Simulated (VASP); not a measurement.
Computed with revPBE GGA, VASP's PBE PAW potentials (set 64) (plane waves; VASP).

Input for VASP

File KPOINTS:
```
Automatic
0
Gamma
14 14 14
0 0 0
```

### INCAR
```
! general
SYSTEM  = NbN
PREC    = Accurate
ENCUT   = 520   ! plane-wave cut-off (eV)
LREAL   = .False.
LASPH   = .True.   ! aspherical one-centre terms

! electronic loop
EDIFF   = 1E-7   ! SCF stop (eV)
NELM    = 100
ALGO    = Normal
LMAXMIX = 4   ! l cut-off of mixed one-centre charges

! smearing
ISMEAR  = 1   ! Methfessel-Paxton
SIGMA   = 0.1

! functional
GGA     = RE

! ions
ISIF    = 2   ! forces and stress, cell fixed

! output
LWAVE   = .False.
LCHARG  = .False.
```

### POSCAR
```
NbN
1
    0.0000000000     2.1712036967     2.1712036967
    2.1712036967     0.0000000000     2.1712036967
    2.1712036967     2.1712036967     0.0000000000
Nb N
1 1
Direct
  0.0000000000   0.0000000000   0.0000000000
  0.5000000000   0.5000000000   0.5000000000
```

POTCAR, in this order: Nb_sv N (PBE.64 set). Program: vasp_std.

What VASP printed:

File OUTCAR:
```
 ion  position               nearest neighbor table
   1  0.000  0.000  0.000-   2 2.17   2 2.17   2 2.17   2 2.17   2 2.17   2 2.17
   2  0.500  0.500  0.500-   1 2.17   1 2.17   1 2.17   1 2.17   1 2.17   1 2.17
  LATTYP: Found a face centered cubic cell.
 ALAT       =     4.3424073934
 Subroutine PRICEL returns:
 Original cell was already a primitive cell.
 Subroutine GETGRP returns: Found 48 space group operations
The static configuration has the point symmetry O_h .
The dynamic configuration has the point symmetry O_h .
 Subroutine INISYM returns: Found 48 space group operations
 Subroutine IBZKPT returns following result:
 Found    104 irreducible k-points:

 Following reciprocal coordinates:
            Coordinates               Weight
  0.000000  0.000000  0.000000      1.000000
  0.071429  0.000000  0.000000      8.000000
  0.142857  0.000000  0.000000      8.000000
  0.214286  0.000000  0.000000      8.000000
  0.285714  0.000000  0.000000      8.000000
  0.357143  0.000000  0.000000      8.000000
  0.428571  0.000000  0.000000      8.000000
  0.500000  0.000000  0.000000      4.000000
  0.071429  0.071429  0.000000      6.000000
  0.142857  0.071429  0.000000     24.000000
  0.214286  0.071429  0.000000     24.000000
  0.285714  0.071429  0.000000     24.000000
  0.357143  0.071429  0.000000     24.000000
  0.428571  0.071429  0.000000     24.000000
  0.500000  0.071429  0.000000     24.000000
 -0.428571  0.071429  0.000000     24.000000
 -0.357143  0.071429  0.000000     24.000000
 -0.285714  0.071429  0.000000     24.000000
 -0.214286  0.071429  0.000000     24.000000
 -0.142857  0.071429  0.000000     24.000000
 -0.071429  0.071429  0.000000     12.000000
  0.142857  0.142857  0.000000      6.000000
  0.214286  0.142857  0.000000     24.000000
  0.285714  0.142857  0.000000     24.000000
...
```

**OSZICAR**
```
       N       E                     dE             d eps       ncg     rms          rms(c)
DAV:   1     0.170615949257E+03    0.17062E+03   -0.10363E+04  2704   0.146E+03
DAV:   2    -0.126998014041E+02   -0.18332E+03   -0.17686E+03  3175   0.505E+02
DAV:   3    -0.223749893371E+02   -0.96752E+01   -0.93078E+01  3735   0.994E+01
DAV:   4    -0.229543530301E+02   -0.57936E+00   -0.57751E+00  4204   0.241E+01
DAV:   5    -0.229743309805E+02   -0.19978E-01   -0.19923E-01  3840   0.336E+00    0.132E+01
DAV:   6    -0.196974371692E+02    0.32769E+01   -0.14919E+01  4342   0.385E+01    0.459E+00
DAV:   7    -0.195951152423E+02    0.10232E+00   -0.68323E-01  3760   0.953E+00    0.289E+00
DAV:   8    -0.195894165672E+02    0.56987E-02   -0.15873E-01  3751   0.439E+00    0.905E-01
DAV:   9    -0.195855029024E+02    0.39137E-02   -0.35477E-02  3653   0.186E+00    0.465E-01
DAV:  10    -0.195857534275E+02   -0.25053E-03   -0.23821E-03  3929   0.641E-01    0.174E-01
DAV:  11    -0.195856549375E+02    0.98490E-04   -0.67202E-04  3466   0.269E-01    0.379E-02
DAV:  12    -0.195856535559E+02    0.13816E-05   -0.31944E-05  3580   0.730E-02    0.932E-03
DAV:  13    -0.195856540747E+02   -0.51877E-06   -0.22076E-06  4445   0.197E-02    0.842E-03
DAV:  14    -0.195856547309E+02   -0.65618E-06   -0.33726E-07  3087   0.900E-03    0.211E-03
DAV:  15    -0.195856547029E+02    0.28015E-07   -0.29844E-08  1732   0.285E-03
   1 F= -.19585655E+02 E0= -.19585416E+02  d E =-.717009E-03
```

**OUTCAR**
```
------------------------ aborting loop because EDIFF is reached ----------------------------------------
  FORCE on cell =-STRESS in cart. coord.  units (eV):
  Direction    XX          YY          ZZ          XY          YZ          ZX
  --------------------------------------------------------------------------------------
  Total        2.7215842      2.7215842      2.7215842      0.0000000      0.0000000      0.0000000
  in kB      213.0103206    213.0103206    213.0103206      0.0000000      0.0000000      0.0000000
  external PRESSURE =     213.0103206 kB  Pullay stress =       0.0000000 kB
  volume of cell :       20.47
      direct lattice vectors                 reciprocal lattice vectors
     0.000000000  2.171203697  2.171203697    -0.230287007  0.230287007  0.230287007
     2.171203697  0.000000000  2.171203697     0.230287007 -0.230287007  0.230287007
     2.171203697  2.171203697  0.000000000     0.230287007  0.230287007 -0.230287007
  FREE ENERGIE OF THE ION-ELECTRON SYSTEM (eV)
  ---------------------------------------------------
  free  energy   TOTEN  =       -19.5856547029 eV

  energy  without entropy=      -19.5849376941  energy(sigma->0) =      -19.58541570
```
(Selected blocks of OUTCAR.)

File OUTCAR:
```
 val. band max:       14.5917726210   @ k =  -0.2857   0.3571   0.1429

 cond. band min:      14.6586472850   @ k =   0.2143   0.1429   0.0000


 Fermi energy:        14.5960475622

 k-point     1 :       0.0000    0.0000    0.0000
  band No.  band energies     occupation
      1     -41.7743      2.00000
      2     -17.3875      2.00000
      3     -17.3875      2.00000
      4     -17.3875      2.00000
      5      -3.2675      2.00000
      6      11.1931      2.00000
      7      11.1931      2.00000
      8      11.1931      2.00000
      9      12.5364      2.00000
     10      12.5364      2.00000
     11      12.5364      2.00000
     12      14.4992      2.04310
     13      14.4992      2.04309

 k-point     2 :       0.0714    0.0000    0.0000
  band No.  band energies     occupation
      1     -41.7665      2.00000
      2     -17.4526      2.00000
      3     -17.3926      2.00000
      4     -17.3926      2.00000
      5      -3.1473      2.00000
      6      10.5801      2.00000
      7      10.7137      2.00000
      8      10.7137      2.00000
      9      12.7331      2.00000
     10      12.7331      2.00000
     11      12.8684      2.00000
     12      15.0419     -0.00000
     13      15.0419     -0.00000

 k-point     3 :       0.1429    0.0000    0.0000
  band No.  band energies     occupation
      1     -41.7447      2.00000
      2     -17.6313      2.00000
      3     -17.4070      2.00000
      4     -17.4070      2.00000
      5      -2.8082      2.00000
      6       9.4417      2.00000
      7       9.8376      2.00000
      8       9.8376      2.00000
      9      13.1601      2.00000
     10      13.1601      2.00000
     11      13.3333      2.00000
     12      16.2498     -0.00000
     13      16.2498     -0.00000

 k-point     4 :       0.2143    0.0000    0.0000
  band No.  band energies     occupation
      1     -41.7131      2.00000
      2     -17.8802      2.00000
      3     -17.4277      2.00000
...
```

The compound is NbN in the rock salt structure, the cubic δ form, which competes with hexagonal ones. This cell is one point of a volume scan, at 0.94 of the reference volume. VASP warned that the highest band is occupied, so more bands are needed.
